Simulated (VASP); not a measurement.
Given:

```
CELL_PARAMETERS angstrom
      4.38730     0.00000     0.00000
     -2.19365     3.79952     0.00000
      0.00000     0.00000     4.93349
ATOMIC_POSITIONS crystal
  Ti 0.33333 0.66667 0.93753
  Ti 0.66667 0.33333 0.43753
  Si 0.33333 0.66667 0.43747
  Si 0.66667 0.33333 0.93747
```

Level of theory: r2SCAN meta-GGA, VASP's PBE PAW potentials (set 64) (plane waves; VASP). Run with 400 eV cut-off, 9×9×7 Γ-centred mesh, tetrahedra with Blöchl corrections, potentials Ti_sv Si.

### Question
Tabulate the total density of states (states/eV per cell) up to the Fermi level against energy (eV; zero at the valence-band maximum or, without a gap, the Fermi level).

### Answer

```
E (eV)  DOS (states/eV)
------  ---------------
-9.96              0.00
-9.77              0.00
-9.67              0.00
-9.48              0.03
-9.28              0.29
-9.09              0.43
-8.99              0.50
-8.80              0.63
-8.60              0.77
-8.41              0.96
-8.31              1.14
-8.12              1.50
-7.92              1.39
-7.73              1.15
-7.63              1.13
-7.44              1.24
-7.24              1.65
-7.05              2.87
-6.95              4.82
-6.76              2.39
-6.56              1.00
-6.37              0.00
-6.27              0.00
-6.08              0.00
-5.88              0.00
-5.69              0.00
-5.59              0.00
-5.39              0.00
-5.20              0.00
-5.00              0.00
-4.91              0.00
-4.71              0.00
-4.52              0.00
-4.33              0.00
-4.23              0.00
-4.03              0.00
-3.84              0.54
-3.64              1.47
-3.55              2.15
-3.35              2.08
-3.16              2.14
-2.96              2.94
-2.87              2.92
-2.67              2.15
-2.48              1.91
-2.28              2.11
-2.19              2.71
-1.99              4.65
-1.80              7.56
-1.60              4.16
-1.50              5.69
-1.31              5.27
-1.12              4.49
-0.92              5.07
-0.82              5.34
-0.63              2.83
-0.43              1.41
-0.24              0.55
-0.14              0.36
0.05               1.03
```
Within 2 eV below the Fermi level the largest weight inside VASP's projection spheres is Ti d, then Si p.

The structure was generated: TiSi was put into the wurtzite type (P6_3mc), which need not be its known phase. It was relaxed first, which changed the volume by -33 %. The relaxed cell has space group P6_3/mmc.
